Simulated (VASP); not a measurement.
# Ba6As (Im-3m) in VASP: single point with PBE

Aim: the single point of Ba6As with PBE.

Everything below comes from runs of VASP 6.6.1. Logs are shortened: lines on timing, memory, paths and dates and some standing lists are left out, and cuts for length are marked.

## (1) The cell of the first run

It takes space group Im-3m (No. 229, cubic). The conventional cell has a = 9.885 Å, b = 9.885 Å, c = 9.885 Å, α = 90.00°, β = 90.00°, γ = 90.00°. Ba (site symmetry 4mm) has 1 As at 3.09 Å as nearest neighbours. As (site symmetry m-3m) has 6 Ba at 3.09 Å as nearest neighbours.

The cell was built by a generator and needn't be a form met in nature.

## (2) Single point, PBE (species swapped into the RhF6 type (Im-3m, No. 229))

INCAR

```
SYSTEM = Ba6As
PREC = Accurate
ENCUT = 520
EDIFF = 1E-7
ISMEAR = 0
SIGMA = 0.1
LREAL = .False.
LASPH = .True.
NELM = 100
ALGO = Fast
ISIF = 2
LWAVE = .False.
LCHARG = .True.
GGA = PE
LELF = .True.
LVHAR = .True.
NBANDS = 42
```

KPOINTS

```
Automatic mesh
0
Gamma
  6 6 6
  0 0 0
```

POSCAR

```
Ba6As
1.0
   -4.9422801790      4.9422801790      4.9422801790
    4.9422801790     -4.9422801790      4.9422801790
    4.9422801790      4.9422801790     -4.9422801790
Ba As
6 1
Direct
    0.0000000000      0.3131070461      0.3131070461
    0.0000000000      0.6868929539      0.6868929539
    0.3131070461      0.0000000000      0.3131070461
    0.6868929539      0.0000000000      0.6868929539
    0.3131070461      0.3131070461      0.0000000000
    0.6868929539      0.6868929539      0.0000000000
    0.0000000000      0.0000000000      0.0000000000
```

Potentials or basis: VASP PAW PBE potentials, release 64 (Ba_sv, As).

Run with:

```bash
$ cat potpaw_PBE.64/Ba_sv/POTCAR potpaw_PBE.64/As/POTCAR > POTCAR
$ mpirun -np 1 vasp_std > vasp.out
```

OUTCAR:

```text
SYSTEM = Ba6As
   PREC = Accurate
   ENCUT = 520
   EDIFF = 1E-7
   ISMEAR = 0
   LREAL = .False.
   LASPH = .True.
   NELM = 100
   ISIF = 2
   GGA = PE

 ion  position               nearest neighbor table
   1  0.000  0.313  0.313-   7 3.09   2 3.69   5 4.38   3 4.38   4 4.38   6 4.38
   2  0.000  0.687  0.687-   7 3.09   1 3.69   5 4.38   4 4.38   6 4.38   3 4.38
   3  0.313  0.000  0.313-   7 3.09   4 3.69   5 4.38   1 4.38   2 4.38   6 4.38
   4  0.687  0.000  0.687-   7 3.09   3 3.69   2 4.38   5 4.38   6 4.38   1 4.38
   5  0.313  0.313  0.000-   7 3.09   6 3.69   1 4.38   3 4.38   2 4.38   4 4.38
   6  0.687  0.687  0.000-   7 3.09   5 3.69   2 4.38   4 4.38   3 4.38   1 4.38
   7  0.000  0.000  0.000-   1 3.09   2 3.09   3 3.09   4 3.09   5 3.09   6 3.09

  LATTYP: Found a body centered cubic cell.
 ALAT       =     9.8845603580

  Lattice vectors:

 A1 = (  -4.9422801790,   4.9422801790,   4.9422801790)
 A2 = (   4.9422801790,  -4.9422801790,   4.9422801790)
 A3 = (   4.9422801790,   4.9422801790,  -4.9422801790)

Analysis of symmetry for initial positions (statically):
=====================================================================
 Subroutine PRICEL returns:
 Original cell was already a primitive cell.

 Routine SETGRP: Setting up the symmetry group for a
 body centered cubic supercell.

 Subroutine GETGRP returns: Found 48 space group operations
 (whereof 48 operations were pure point group operations)
 out of a pool of 48 trial point group operations.

The static configuration has the point symmetry O_h .

Analysis of symmetry for dynamics (positions and initial velocities):
=====================================================================
 Subroutine PRICEL returns:
 Original cell was already a primitive cell.

 Routine SETGRP: Setting up the symmetry group for a
 body centered cubic supercell.

 Subroutine GETGRP returns: Found 48 space group operations
 (whereof 48 operations were pure point group operations)
 out of a pool of 48 trial point group operations.

The dynamic configuration has the point symmetry O_h .

 Subroutine INISYM returns: Found 48 space group operations
 (whereof 48 operations are pure point group operations),
 and found     1 'primitive' translations

----------------------------------------------------------------------------------------

                                     Primitive cell

  volume of cell :     482.8832

  direct lattice vectors                    reciprocal lattice vectors
    -4.942280179  4.942280179  4.942280179     0.000000000  0.101167878  0.101167878
     4.942280179 -4.942280179  4.942280179     0.101167878  0.000000000  0.101167878
     4.942280179  4.942280179 -4.942280179     0.101167878  0.101167878  0.000000000

  length of vectors
     8.560280375  8.560280375  8.560280375     0.143072986  0.143072986  0.143072986

  position of ions in fractional coordinates (direct lattice)
     0.000000000  0.313107046  0.313107046
     0.000000000  0.686892954  0.686892954
     0.313107046  0.000000000  0.313107046
     0.686892954  0.000000000  0.686892954
     0.313107046  0.313107046  0.000000000
     0.686892954  0.686892954  0.000000000
     0.000000000  0.000000000  0.000000000

  ion indices of the primitive-cell ions
   primitive index   ion index
                 1           1
                 2           2
                 3           3
                 4           4
                 5           5
                 6           6
                 7           7

----------------------------------------------------------------------------------------

 KPOINTS: Automatic mesh

Automatic generation of k-mesh.
 Grid dimensions read from file:
 generate k-points for:    6    6    6

 Generating k-lattice:

  Cartesian coordinates                     Fractional coordinates (reciprocal lattice)
     0.000000000  0.016861313  0.016861313     0.166666667  0.000000000  0.000000000
     0.016861313  0.000000000  0.016861313     0.000000000  0.166666667  0.000000000
     0.016861313  0.016861313  0.000000000     0.000000000  0.000000000  0.166666667

  Length of vectors
     0.023845498  0.023845498  0.023845498

  Shift w.r.t. Gamma in fractional coordinates (k-lattice)
     0.000000000  0.000000000  0.000000000

 Subroutine IBZKPT returns following result:
 ===========================================

 Found     16 irreducible k-points:

 Following reciprocal coordinates:
            Coordinates               Weight
  0.000000  0.000000  0.000000      1.000000
  0.166667  0.000000  0.000000     12.000000
  0.333333  0.000000  0.000000     12.000000
  0.500000  0.000000  0.000000      6.000000
  0.166667  0.166667  0.000000     24.000000
  0.333333  0.166667 -0.000000     48.000000
[... 8 lines left out ...]
  0.500000  0.500000  0.333333     12.000000
  0.500000  0.500000  0.500000      1.000000
   k-points           NKPTS =     16   k-points in BZ     NKDIM =     16   number of bands    NBANDS=     42
   number of dos      NEDOS =    301   number of ions     NIONS =      7
   total plane-waves  NPLWV = 262144
   dimension x,y,z NGX =    64 NGY =   64 NGZ =   64
   dimension x,y,z NGXF=   128 NGYF=  128 NGZF=  128
   ions per type =               6   1
   NGX,Y,Z   is equivalent  to a cutoff of  12.43, 12.43, 12.43 a.u.
   NGXF,Y,Z  is equivalent  to a cutoff of  24.86, 24.86, 24.86 a.u.
 SYSTEM =  Ba6As
   PREC   = accura    normal or accurate (medium, high low for compatibility)
   ISTART =      0    job   : 0-new  1-cont  2-samecut
   ICHARG =      2    charge: 1-file 2-atom 10-const
   ISPIN  =      1    spin polarized calculation?
   LNONCOLLINEAR =      F non collinear calculations
   LSORBIT =      F    spin-orbit coupling
   LASPH  =      T    aspherical Exc in radial PAW
   ENCUT  =  520.0 eV  38.22 Ry    6.18 a.u.  15.92 15.92 15.92*2*pi/ulx,y,z
   NELM   =    100;   NELMIN=  2; NELMDL= -5     # of ELM steps
   EDIFF  = 0.1E-06   stopping-criterion for ELM
   LREAL  =      F    real-space projection
   EDIFFG = 0.1E-05   stopping-criterion for IOM
   NSW    =      0    number of steps for IOM
   IBRION =     -1    ionic relax: 0-MD 1-quasi-New 2-CG
   NFREE  =      0    steps in history (QN), initial steepest desc. (CG)
   ISIF   =      2    stress and relaxation
   ISYM   =      2    0-nonsym 1-usesym 2-fastsym
   POTIM  = 0.5000    time-step for ionic-motion
   TEBEG  =    0.0;   TEEND  =   0.0 temperature during run
   PSTRESS=    0.0 pullay stress
   NELECT =      65.0000    total number of electrons
   NUPDOWN=      -1.0000    fix difference up-down
   EMIN   =  10.00;   EMAX   =-10.00  energy-range for DOS
   EFERMI =   0.00;   METHOD = LEGACY
   ISMEAR =     0;   SIGMA  =   0.10  broadening in eV -4-tet -1-fermi 0-gaus
   EFERMI_NEDOS =   21; number of points for ismear=-14 and -15
   IALGO  =     68    algorithm
   IMIX   =      4    mixing-type and parameters
     AMIX     =   0.40;   BMIX     =  1.00
     AMIX_MAG =   1.60;   BMIX_MAG =  1.00
  volume/ion in A,a.u.               =      68.98       465.52
  Fermi-wavevector in a.u.,A,eV,Ry     =   0.839006  1.585492  9.577572  0.703932
  Thomas-Fermi vector in A             =   1.953154
   LORBIT       =      0    0 simple, 1 ext, 2 COOP (PROOUT), +10 PAW based schemes
   GGA     = PE    functional components
   LHFCALC =     F    Hartree Fock is set to
   AEXX    =    0.0000 exact exchange contribution
   IVDW    =     0    specifies the selected vdW correction
   LEPSILON=     F    determine dielectric tensor
   LRPA    =     F    only Hartree local field effects (RPA)
 non-spin polarized calculation
 RMM-DIIS sequential band-by-band and
 Gauss-broadening in eV      SIGMA  =   0.10
  energy-cutoff  :      520.00
  volume of cell :      482.88
 maximum number of plane-waves:     13040
   NGX = 31   NGY = 31   NGZ = 31

 number of electron      64.9999993 magnetization

 Free energy of the ion-electron system (eV)
  ---------------------------------------------------
  ext. energy  EPLUGINS =         0.00000000
  ---------------------------------------------------
  free energy    TOTEN  =       -16.23519055 eV

  energy without entropy =      -16.13286953  energy(sigma->0) =      -16.18403004

 E-fermi :   1.2080     XC(G=0):  -6.8115

 val. band max:        1.2054934365   @ k =   0.3333   0.0000   0.0000
 cond. band min:       1.2176278058   @ k =   0.1667   0.1667   0.0000
 fundamental gap:      0.0121343693
 Fermi energy:         1.2079539033

 k-point     1 :       0.0000    0.0000    0.0000
  band No.  band energies     occupation
      1     -28.1553      2.00000
      2     -28.1254      2.00000
      3     -28.1254      2.00000
      4     -28.0725      2.00000
      5     -28.0725      2.00000
      6     -28.0725      2.00000
[... 34 lines left out ...]
     41       2.3165      0.00000
     42       2.4313      0.00000

 k-point     2 :       0.1667    0.0000    0.0000
  band No.  band energies     occupation
      1     -28.1526      2.00000
      2     -28.1280      2.00000
      3     -28.1265      2.00000
      4     -28.0741      2.00000
      5     -28.0725      2.00000
      6     -28.0699      2.00000
[... 34 lines left out ...]
     41       2.5043      0.00000
     42       2.6921      0.00000

 k-point     3 :       0.3333    0.0000    0.0000
  band No.  band energies     occupation
      1     -28.1457      2.00000
      2     -28.1326      2.00000
      3     -28.1302      2.00000
      4     -28.0775      2.00000
      5     -28.0726      2.00000
      6     -28.0652      2.00000
[... 34 lines left out ...]
     41       2.4087      0.00000
     42       2.4529      0.00000

 k-point     4 :       0.5000    0.0000    0.0000
  band No.  band energies     occupation
      1     -28.1386      2.00000
      2     -28.1356      2.00000
      3     -28.1346      2.00000
      4     -28.0792      2.00000
      5     -28.0726      2.00000
      6     -28.0630      2.00000
[... 484 lines left out ...]
     41       2.1274      0.00000
     42       2.5167      0.00000

 k-point    15 :       0.5000    0.5000    0.3333
  band No.  band energies     occupation
      1     -28.1508      2.00000
      2     -28.1289      2.00000
      3     -28.1273      2.00000
      4     -28.0741      2.00000
      5     -28.0726      2.00000
      6     -28.0699      2.00000
[... 34 lines left out ...]
     41       2.4283      0.00000
     42       2.4446      0.00000

 k-point    16 :       0.5000    0.5000    0.5000
  band No.  band energies     occupation
      1     -28.1533      2.00000
      2     -28.1263      2.00000
      3     -28.1263      2.00000
      4     -28.0726      2.00000
      5     -28.0726      2.00000
      6     -28.0726      2.00000
[... 34 lines left out ...]
     41       2.1073      0.00000
     42       2.2429      0.00000

------------------------ aborting loop because EDIFF is reached ----------------------------------------

  FORCE on cell =-STRESS in cart. coord.  units (eV):
  Direction    XX          YY          ZZ          XY          YZ          ZX
  --------------------------------------------------------------------------------------
  -------------------------------------------------------------------------------------
  Total        0.5089144      0.5089144      0.5089144      0.0000000      0.0000000     -0.0000000
  in kB        1.6885474      1.6885474      1.6885474      0.0000000      0.0000000     -0.0000000
  external PRESSURE =       1.6885474 kB  Pullay stress =       0.0000000 kB

 VOLUME and BASIS-vectors are now :
 -----------------------------------------------------------------------------
  energy-cutoff  :      520.00
  volume of cell :      482.88
      direct lattice vectors                 reciprocal lattice vectors
    -4.942280179  4.942280179  4.942280179     0.000000000  0.101167878  0.101167878
     4.942280179 -4.942280179  4.942280179     0.101167878  0.000000000  0.101167878
     4.942280179  4.942280179 -4.942280179     0.101167878  0.101167878  0.000000000

 POSITION                                       TOTAL-FORCE (eV/Angst)
 -----------------------------------------------------------------------------------
      3.09493      0.00000      0.00000         0.076739     -0.000000      0.000000
      6.78963      0.00000      0.00000        -0.076739     -0.000000      0.000000
      0.00000      3.09493      0.00000        -0.000000      0.076739      0.000000
      0.00000      6.78963      0.00000        -0.000000     -0.076739      0.000000
      0.00000      0.00000      3.09493        -0.000000     -0.000000      0.076739
      0.00000      0.00000      6.78963         0.000000      0.000000     -0.076739
      0.00000      0.00000      0.00000        -0.000000     -0.000000     -0.000000
 -----------------------------------------------------------------------------------
    total drift:                               -0.000000     -0.000000      0.000000

  FREE ENERGIE OF THE ION-ELECTRON SYSTEM (eV)
  ---------------------------------------------------
  free  energy   TOTEN  =       -16.2351905483 eV

  energy  without entropy=      -16.1328695281  energy(sigma->0) =      -16.18403004
```

It took 15 min on 1 thread of Intel Xeon Platinum 8488C (Sapphire Rapids), shared host; peak memory 0.71 GiB.

Results:

* Free energy: -16.2352 eV
* Pressure: 0.2 GPa
* Largest force: 0.077 eV/Å
* Band gap on the k mesh: none (metal or under the smearing width)

Forces on the atoms (eV/Å):
```
Ba   0.077  0.000  0.000
Ba  -0.077  0.000  0.000
Ba   0.000  0.077  0.000
Ba   0.000 -0.077  0.000
Ba   0.000  0.000  0.077
Ba   0.000  0.000 -0.077
As   0.000  0.000  0.000
```

Levels at points of the mesh, in eV from the Fermi level:
| k point | band 29 | band 30 | band 31 | band 32 | band 33 | band 34 | band 35 | band 36 |
| --- | --- | --- | --- | --- | --- | --- | --- | --- |
| (0.00, 0.00, 0.00) | -2.10 | 0.05 | 0.05 | 0.05 | 0.13 | 0.13 | 0.13 | 0.49 |
| (0.50, 0.00, 0.00) | -1.16 | -1.00 | -0.19 | -0.17 | -0.03 | 0.08 | 0.17 | 0.24 |
| (0.50, 0.50, 0.50) | -0.92 | -0.92 | -0.33 | -0.33 | -0.33 | 0.12 | 0.81 | 0.81 |
